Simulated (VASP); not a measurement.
Level of theory: LDA (Ceperley-Alder, Perdew-Zunger), VASP's LDA PAW potentials (set 64) (plane waves; VASP).

A VASP calculation is set up with these files.

**KPOINTS**
```
kpoints
0
Gamma
 7 7 2
0 0 0
```

**POSCAR**
```
WS2
1
    1.5663941446    -2.7130742215     0.0000000000
    1.5663941446     2.7130742215    -0.0000000000
    0.0000000000     0.0000000000    12.2363517305
W S
2 4
Direct
  0.3333330000   0.6666670000   0.2500000000
  0.6666670000   0.3333330000   0.7500000000
  0.3333330000   0.6666670000   0.8775646589
  0.6666670000   0.3333330000   0.3775646589
  0.6666670000   0.3333330000   0.1224353411
  0.3333330000   0.6666670000   0.6224353411
```

**INCAR**
```
EDIFF = 1E-6
NELM = 100   # most electronic steps
SYSTEM = WS2
ISIF = 3   # ions, shape and volume
LMAXMIX = 6   # l cut-off of mixed one-centre charges
PREC = Accurate
LASPH = T
LCHARG = F
EDIFFG = -0.02   # ionic stop
NSW = 60
LWAVE = F
LREAL = F
ALGO = Normal   # blocked Davidson
IBRION = 2   # conjugate gradients
ENCUT = 520   # plane-wave cut-off (eV)
ISMEAR = 0   # Gaussian
SIGMA = 0.05
```

POTCAR, in this order: W_sv S (LDA.64 set). Program: vasp_std.

Output

OUTCAR:
```
 ion  position               nearest neighbor table
   1  0.333  0.667  0.250-   4 2.39   5 2.39   4 2.39   5 2.39   4 2.39   5 2.39
   2  0.667  0.333  0.750-   3 2.39   6 2.39   3 2.39   6 2.39   3 2.39   6 2.39
   3  0.333  0.667  0.878-   2 2.39   2 2.39   2 2.39
   4  0.667  0.333  0.378-   1 2.39   1 2.39   1 2.39
   5  0.667  0.333  0.122-   1 2.39   1 2.39   1 2.39
   6  0.333  0.667  0.622-   2 2.39   2 2.39   2 2.39
  LATTYP: Found a hexagonal cell.
 ALAT       =     3.1327882705
 C/A-ratio  =     3.9058980927
 Subroutine PRICEL returns:
 Original cell was already a primitive cell.
 Subroutine GETGRP returns: Found 24 space group operations
The static configuration has the point symmetry D_3d.
 The point group associated with its full space group is D_6h.
The dynamic configuration has the point symmetry D_3d.
 Subroutine INISYM returns: Found 24 space group operations
 Subroutine IBZKPT returns following result:
 Found     16 irreducible k-points:

 Following reciprocal coordinates:
            Coordinates               Weight
  0.000000  0.000000  0.000000      1.000000
  0.142857 -0.000000  0.000000      6.000000
  0.285714  0.000000  0.000000      6.000000
  0.428571 -0.000000  0.000000      6.000000
  0.142857  0.142857  0.000000      6.000000
  0.285714  0.142857  0.000000     12.000000
  0.428571  0.142857  0.000000      6.000000
  0.285714  0.285714  0.000000      6.000000
  0.000000  0.000000  0.500000      1.000000
  0.142857 -0.000000  0.500000      6.000000
  0.285714  0.000000  0.500000      6.000000
  0.428571 -0.000000  0.500000      6.000000
  0.142857  0.142857  0.500000      6.000000
  0.285714  0.142857  0.500000     12.000000
  0.428571  0.142857  0.500000      6.000000
  0.285714  0.285714  0.500000      6.000000
   k-points           NKPTS =     16   k-points in BZ     NKDIM =     16   number of bands    NBANDS=     31
   number of dos      NEDOS =    301   number of ions     NIONS =      6
...
```

### OSZICAR
```
       N       E                     dE             d eps       ncg     rms          rms(c)
DAV:   1     0.518372294327E+03    0.51837E+03   -0.28845E+04  1104   0.167E+03
DAV:   2    -0.220279321627E+02   -0.54040E+03   -0.52863E+03  1177   0.452E+02
DAV:   3    -0.543143931835E+02   -0.32286E+02   -0.31742E+02  1246   0.101E+02
DAV:   4    -0.551431408132E+02   -0.82875E+00   -0.82652E+00  1248   0.166E+01
DAV:   5    -0.551645268508E+02   -0.21386E-01   -0.21380E-01  1187   0.267E+00    0.404E+01
DAV:   6    -0.529117953343E+02    0.22527E+01   -0.12338E+01  1182   0.205E+01    0.174E+01
DAV:   7    -0.526607889870E+02    0.25101E+00   -0.36297E+00  1139   0.887E+00    0.646E+00
DAV:   8    -0.525298047080E+02    0.13098E+00   -0.60719E-01  1269   0.456E+00    0.190E+00
DAV:   9    -0.525304422284E+02   -0.63752E-03   -0.64581E-02  1377   0.125E+00    0.894E-01
DAV:  10    -0.525277878590E+02    0.26544E-02   -0.25941E-02  1239   0.101E+00    0.269E-01
DAV:  11    -0.525275706535E+02    0.21721E-03   -0.29100E-03  1208   0.319E-01    0.103E-01
DAV:  12    -0.525275406413E+02    0.30012E-04   -0.15975E-04  1258   0.821E-02    0.347E-02
DAV:  13    -0.525275423066E+02   -0.16653E-05   -0.54861E-05  1240   0.395E-02    0.116E-02
DAV:  14    -0.525275415224E+02    0.78424E-06   -0.43987E-06  1054   0.125E-02
   1 F= -.52527542E+02 E0= -.52527542E+02  d E =-.525275E+02
       N       E                     dE             d eps       ncg     rms          rms(c)
DAV:   1    -0.525326039020E+02   -0.50616E-02   -0.13979E-01  1090   0.316E+00    0.799E-01
DAV:   2    -0.525288027784E+02    0.38011E-02   -0.14069E-02  1166   0.904E-01    0.227E-01
DAV:   3    -0.525279575282E+02    0.84525E-03   -0.22320E-03  1232   0.253E-01    0.932E-02
DAV:   4    -0.525278711310E+02    0.86397E-04   -0.36212E-04  1180   0.120E-01    0.850E-02
DAV:   5    -0.525278524320E+02    0.18699E-04   -0.67803E-05  1268   0.530E-02    0.506E-02
DAV:   6    -0.525278461094E+02    0.63227E-05   -0.32213E-05  1265   0.293E-02    0.109E-02
DAV:   7    -0.525278453364E+02    0.77293E-06   -0.74436E-06  1197   0.189E-02
   2 F= -.52527845E+02 E0= -.52527845E+02  d E =-.303814E-03
       N       E                     dE             d eps       ncg     rms          rms(c)
DAV:   1    -0.525281506809E+02   -0.30457E-03   -0.80143E-03  1118   0.758E-01    0.192E-01
DAV:   2    -0.525279305198E+02    0.22016E-03   -0.81885E-04  1158   0.218E-01    0.552E-02
DAV:   3    -0.525278816304E+02    0.48889E-04   -0.12880E-04  1245   0.611E-02    0.221E-02
DAV:   4    -0.525278765793E+02    0.50511E-05   -0.20919E-05  1150   0.289E-02    0.201E-02
DAV:   5    -0.525278754707E+02    0.11086E-05   -0.36517E-06   904   0.127E-02    0.122E-02
DAV:   6    -0.525278750501E+02    0.42059E-06   -0.18246E-06   643   0.890E-03
   3 F= -.52527875E+02 E0= -.52527875E+02  d E =-.333528E-03
       N       E                     dE             d eps       ncg     rms          rms(c)
DAV:   1    -0.525280438857E+02   -0.16842E-03   -0.37404E-02  1069   0.937E-01    0.146E-01
DAV:   2    -0.525280665758E+02   -0.22690E-04   -0.19699E-03  1198   0.232E-01    0.758E-02
DAV:   3    -0.525280380633E+02    0.28513E-04   -0.57081E-05  1177   0.487E-02    0.618E-02
DAV:   4    -0.525280280286E+02    0.10035E-04   -0.50449E-05  1177   0.377E-02    0.183E-02
DAV:   5    -0.525280276696E+02    0.35894E-06   -0.35098E-06   953   0.101E-02
   4 F= -.52528028E+02 E0= -.52528028E+02  d E =-.152620E-03
       N       E                     dE             d eps       ncg     rms          rms(c)
DAV:   1    -0.525280565239E+02   -0.28495E-04   -0.28762E-03  1076   0.259E-01    0.399E-02
DAV:   2    -0.525280577666E+02   -0.12427E-05   -0.15083E-04  1170   0.642E-02    0.209E-02
DAV:   3    -0.525280555609E+02    0.22057E-05   -0.42940E-06   995   0.133E-02    0.171E-02
DAV:   4    -0.525280547184E+02    0.84241E-06   -0.39986E-06   913   0.112E-02
   5 F= -.52528055E+02 E0= -.52528055E+02  d E =-.179668E-03
       N       E                     dE             d eps       ncg     rms          rms(c)
DAV:   1    -0.525292263487E+02   -0.11708E-02   -0.44136E-02   999   0.140E+00    0.241E-01
DAV:   2    -0.525284532001E+02    0.77315E-03   -0.61413E-03  1122   0.514E-01    0.149E-01
DAV:   3    -0.525283453623E+02    0.10784E-03   -0.30838E-04  1125   0.976E-02    0.631E-02
DAV:   4    -0.525282948128E+02    0.50549E-04   -0.14133E-04  1211   0.535E-02    0.312E-02
DAV:   5    -0.525282890156E+02    0.57972E-05   -0.17958E-05  1265   0.287E-02    0.232E-02
DAV:   6    -0.525282877148E+02    0.13008E-05   -0.62697E-06  1050   0.140E-02    0.435E-03
DAV:   7    -0.525282876369E+02    0.77952E-07   -0.98212E-07   608   0.608E-03
   6 F= -.52528288E+02 E0= -.52528288E+02  d E =-.232918E-03
       N       E                     dE             d eps       ncg     rms          rms(c)
DAV:   1    -0.525371916028E+02   -0.89039E-02   -0.39827E-01   999   0.420E+00    0.718E-01
DAV:   2    -0.525302262316E+02    0.69654E-02   -0.55054E-02  1100   0.154E+00    0.442E-01
DAV:   3    -0.525292603437E+02    0.96589E-03   -0.27478E-03  1104   0.292E-01    0.186E-01
DAV:   4    -0.525288112794E+02    0.44906E-03   -0.12570E-03  1204   0.160E-01    0.933E-02
DAV:   5    -0.525287586124E+02    0.52667E-04   -0.16435E-04  1266   0.868E-02    0.697E-02
DAV:   6    -0.525287463470E+02    0.12265E-04   -0.59696E-05  1236   0.426E-02    0.128E-02
DAV:   7    -0.525287457328E+02    0.61422E-06   -0.83972E-06  1018   0.153E-02
   7 F= -.52528746E+02 E0= -.52528746E+02  d E =-.691014E-03
```

File OUTCAR:
```
------------------------ aborting loop because EDIFF is reached ----------------------------------------
  FORCE on cell =-STRESS in cart. coord.  units (eV):
  Direction    XX          YY          ZZ          XY          YZ          ZX
  --------------------------------------------------------------------------------------
  Total        0.0523190      0.0523190     -0.0584624      0.0000000     -0.0000000      0.0000000
  in kB        0.8121274      0.8121274     -0.9074902      0.0000000     -0.0000000      0.0000000
  external PRESSURE =       0.2389215 kB  Pullay stress =       0.0000000 kB
  volume of cell :      103.22
      direct lattice vectors                 reciprocal lattice vectors
     1.564181601 -2.709241984  0.000000000     0.319655978 -0.184553467  0.000000000
     1.564181601  2.709241984  0.000000000     0.319655978  0.184553467  0.000000000
    -0.000000000 -0.000000000 12.178132339    -0.000000000  0.000000000  0.082114398
 POSITION                                       TOTAL-FORCE (eV/Angst)
 -----------------------------------------------------------------------------------
      1.56418      0.90308      3.04453        -0.000000     -0.000000      0.000000
      1.56418     -0.90308      9.13360         0.000000      0.000000      0.000000
      1.56418      0.90308     10.69725         0.000000      0.000000      0.002996
      1.56418     -0.90308      4.60818         0.000000     -0.000000      0.002996
      1.56418     -0.90308      1.48089         0.000000     -0.000000     -0.002996
      1.56418      0.90308      7.56995        -0.000000      0.000000     -0.002996
 -----------------------------------------------------------------------------------
    total drift:                                0.000000      0.001138     -0.000033
  FREE ENERGIE OF THE ION-ELECTRON SYSTEM (eV)
  ---------------------------------------------------
  free  energy   TOTEN  =       -52.5287457328 eV

  energy  without entropy=      -52.5287457328  energy(sigma->0) =      -52.52874573

 reached required accuracy - stopping structural energy minimisation
```
(Selected blocks of OUTCAR.)

**CONTCAR**
```
WS2
   1.00000000000000
     1.5641816013090590   -2.7092419841980449    0.0000000000000000
     1.5641816013090590    2.7092419841980449    0.0000000000000000
    -0.0000000000000000   -0.0000000000000000   12.1781323394835308
  W               S
     2     4
Direct
     0.3333330000000032    0.6666669999999968    0.2500000000000000
     0.6666669999999968    0.3333330000000032    0.7500000000000000
     0.3333330000000032    0.6666669999999968    0.8783979818264995
     0.6666669999999968    0.3333330000000032    0.3783979818264997
     0.6666669999999968    0.3333330000000032    0.1216020181735003
     0.3333330000000032    0.6666669999999968    0.6216020181735005
```

OUTCAR:
```
 val. band max:        7.7341593273   @ k =   0.0000   0.0000   0.0000

 cond. band min:       8.7119497158   @ k =   0.1429   0.1429   0.0000


 Fermi energy:         8.0094802202

 k-point     1 :       0.0000    0.0000    0.0000
  band No.  band energies     occupation
      1     -66.4120      2.00000
      2     -66.4119      2.00000
      3     -30.9710      2.00000
      4     -30.9709      2.00000
      5     -30.7530      2.00000
      6     -30.7530      2.00000
      7     -30.7530      2.00000
      8     -30.7530      2.00000
      9      -8.0060      2.00000
     10      -7.7363      2.00000
     11      -6.4209      2.00000
     12      -5.9022      2.00000
     13      -0.1277      2.00000
     14       1.0489      2.00000
     15       3.6991      2.00000
     16       4.1724      2.00000
     17       4.1724      2.00000
     18       4.1873      2.00000
     19       4.1873      2.00000
     20       5.4488      2.00000
     21       5.4489      2.00000
     22       5.5086      2.00000
     23       5.5087      2.00000
     24       6.2850      2.00000
     25       6.3438      2.00000
     26       7.7342      2.00000
     27      10.0578      0.00000
     28      10.0578      0.00000
     29      10.0684      0.00000
     30      10.0685      0.00000
     31      10.1339      0.00000

 k-point     2 :       0.1429   -0.0000    0.0000
  band No.  band energies     occupation
      1     -66.4077      2.00000
      2     -66.4077      2.00000
      3     -30.9565      2.00000
      4     -30.9565      2.00000
      5     -30.8322      2.00000
      6     -30.8322      2.00000
      7     -30.7713      2.00000
      8     -30.7713      2.00000
      9      -7.6500      2.00000
     10      -7.3805      2.00000
     11      -6.2682      2.00000
     12      -5.7951      2.00000
     13       0.2848      2.00000
     14       1.4522      2.00000
     15       3.2323      2.00000
     16       3.3594      2.00000
     17       3.4105      2.00000
...
```

Unless said otherwise, spin-orbit coupling is left out, though it shifts the bands of the heavy elements here.

The compound is WS2 in the 2H layered structure. This run relaxes it. The band edges printed are the extremes on the 7×7×2 mesh, which leaves out K and can miss the true conduction-band minimum between Γ and K, so the gap between them comes out too wide. Symmetry was kept, so distortions that lower it aren't found. The start is the result of an earlier pass.
